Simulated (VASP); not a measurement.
The cell holds one Hf (hcp) (1 0 -1 0) slab, with vacuum along c, ions free to move until forces fall under 0.03 eV/Å, no reconstruction beyond this cell, dipole correction on.

Given:

```yaml
crystal:
  lattice:
    - [5.05843, 0.00000, 0.00000]
    - [0.00000, 3.20090, 0.00000]
    - [0.00000, 0.00000, 26.13946]
  atoms:
    - { symbol: Hf, position: [0.25000, 0.50000, 0.36044] }
    - { symbol: Hf, position: [0.75000, 0.00000, 0.32750] }
    - { symbol: Hf, position: [0.25000, 0.00000, 0.46506] }
    - { symbol: Hf, position: [0.75000, 0.50000, 0.42872] }
    - { symbol: Hf, position: [0.25000, 0.50000, 0.57128] }
    - { symbol: Hf, position: [0.75000, 0.00000, 0.53494] }
    - { symbol: Hf, position: [0.25000, 0.00000, 0.67250] }
    - { symbol: Hf, position: [0.75000, 0.50000, 0.63956] }
```

The numbers are results of PBE GGA, VASP's PBE PAW potentials (set 64) (plane waves; VASP), not measurements. Run with 400 eV cut-off, 6×9×1 Γ-centred mesh, first-order Methfessel-Paxton smearing of 0.10 eV, potentials Hf_pv.

Unless said otherwise, spin-orbit coupling is left out, though it shifts the bands of the heavy elements here.

```json
{
  "surface_energy": "117 meV/Å²",
  "work_function": "3.87 eV",
  "band gap (on the k-mesh)": "none (metal, semimetal or under 0.01 eV)"
}
```

The cell is a thin slab with vacuum, built from Hf (hcp): (100) face.
